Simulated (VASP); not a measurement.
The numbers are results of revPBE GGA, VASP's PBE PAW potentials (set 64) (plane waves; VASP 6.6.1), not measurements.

A VASP calculation is set up with these files.

### KPOINTS
```
Regular mesh
0
Gamma
 2 2 2
0.5 0.5 0.5
```

### INCAR
```
SYSTEM=Zn3N2
PREC=Accurate; ENCUT=400; LREAL=Auto
LASPH=.True.
EDIFF=1E-6; NELM=100; ALGO=Normal
LMAXMIX=4
ISMEAR=1; SIGMA=0.136
GGA=RE
ISIF=2
LWAVE=.False.; LCHARG=.False.
```

File POSCAR:
```
Zn3N2
9.4862740
 -0.5000000000   0.5000000000   0.5000000000
  0.5000000000  -0.5000000000   0.5000000000
  0.5000000000   0.5000000000  -0.5000000000
N Zn
16 24
Cartesian
  0.2500000000   0.2500000000   0.2500000000
 -0.2500000000   0.2500000000   0.2500000000
  0.2500000000   0.2500000000  -0.2500000000
  0.2500000000  -0.2500000000   0.2500000000
  0.4665000000   0.0000000000   0.2500000000
  0.0335000000  -0.0000000000   0.7500000000
  0.2500000000   0.4665000000   0.0000000000
  0.7500000000   0.0335000000  -0.0000000000
  0.0000000000   0.2500000000   0.4665000000
  0.0000000000   0.7500000000   0.0335000000
  0.0335000000   0.5000000000   0.2500000000
  0.4665000000   0.5000000000  -0.2500000000
  0.2500000000   0.0335000000   0.5000000000
 -0.2500000000   0.4665000000   0.5000000000
  0.5000000000   0.2500000000   0.0335000000
  0.5000000000  -0.2500000000   0.4665000000
  0.3905000000   0.1529000000   0.3832000000
  0.6095000000   0.3471000000   0.3832000000
  0.1095000000   0.1529000000   0.6168000000
 -0.1095000000   0.3471000000   0.6168000000
  0.3832000000   0.3905000000   0.1529000000
  0.3832000000   0.6095000000   0.3471000000
  0.6168000000   0.1095000000   0.1529000000
  0.6168000000  -0.1095000000   0.3471000000
  0.1529000000   0.3832000000   0.3905000000
  0.3471000000   0.3832000000   0.6095000000
  0.1529000000   0.6168000000   0.1095000000
  0.3471000000   0.6168000000  -0.1095000000
  0.1095000000   0.3471000000   0.1168000000
 -0.1095000000   0.1529000000   0.1168000000
  0.3905000000   0.3471000000  -0.1168000000
  0.6095000000   0.1529000000  -0.1168000000
  0.1168000000   0.1095000000   0.3471000000
  0.1168000000  -0.1095000000   0.1529000000
 -0.1168000000   0.3905000000   0.3471000000
 -0.1168000000   0.6095000000   0.1529000000
  0.3471000000   0.1168000000   0.1095000000
  0.1529000000   0.1168000000  -0.1095000000
  0.3471000000  -0.1168000000   0.3905000000
  0.1529000000  -0.1168000000   0.6095000000
```

POTCAR, in this order: N Zn (PBE.64 set). Program: vasp_std.

What will the output report for the number of irreducible k-points (NKPTS), largest plane-wave count, number of space-group operations, FFT grid (NGX, NGY, NGZ)?

The number of irreducible k-points (NKPTS) is 2, the largest plane-wave count is 7779 and the number of space-group operations is 24. The FFT grid (NGX, NGY, NGZ) is 54 × 54 × 54.

The structure was generated: Zn3N2 was put into an ordered model structure, a phase also known from measurement. The cell was not relaxed at this level and is compressed (the run gives a pressure of about 21 GPa). The k-mesh is coarse (spacing up to 0.47 per Å, 2π included), but the counts asked for here follow from the input and are not a matter of convergence. The run is one of a series of settings (KPOINTS 2×2×2 Γ-centred mesh shifted by (0.5, 0.5, 0.5) against the base run), some of them coarse on purpose.
